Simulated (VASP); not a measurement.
Data:

```xyz
1
Lattice="-2.0794 2.0794 2.0794 2.0794 -2.0794 2.0794 2.0794 2.0794 -2.0794" Properties=species:S:1:pos:R:3 pbc="T T T"
Na     0.0000     0.0000     0.0000
```

The numbers are results of PBE GGA, VASP's PBE PAW potentials (set 64) (plane waves; VASP 6.6.1), not measurements. Settings: 480 eV cut-off, 12×12×12 Γ-centred mesh, first-order Methfessel-Paxton smearing of 0.10 eV, potentials Na_pv.

Energy and stress use the plane-wave basis of the starting cell.

Problem. The ions, cell shape and volume at an external pressure of 10.0 GPa are relaxed. Predict the relaxed structure.

Solution. 
```xyz
1
Lattice="-1.7733 1.7733 1.7733 1.7733 -1.7733 1.7733 1.7733 1.7733 -1.7733" Properties=species:S:1:pos:R:3 pbc="T T T"
Na     0.0000     0.0000     0.0000
```
Space group Im-3m (229), at a tolerance of 0.03 Å.

Problem. How do energy and volume change from the first to the last step?

Solution. The energy (σ→0) changes by +306.8 meV/atom and the volume by -38.0 %, in 4 ionic steps.

| step | E(σ→0) (eV) | max force (eV/Å) | pressure (GPa) | volume (Å³) |
|---|---|---|---|---|
| 1 | -1.3072 | 0.000 | 0.18 | 35.96 |
| 2 | -1.1606 | 0.000 | 5.57 | 25.67 |
| 3 | -1.0361 | 0.000 | 9.08 | 22.90 |
| 4 | -1.0004 | 0.000 | 10.07 | 22.31 |

The compound is Na in the bcc structure. This run relaxes it under an external pressure of 10 GPa. Symmetry was kept, so distortions that lower it aren't found.
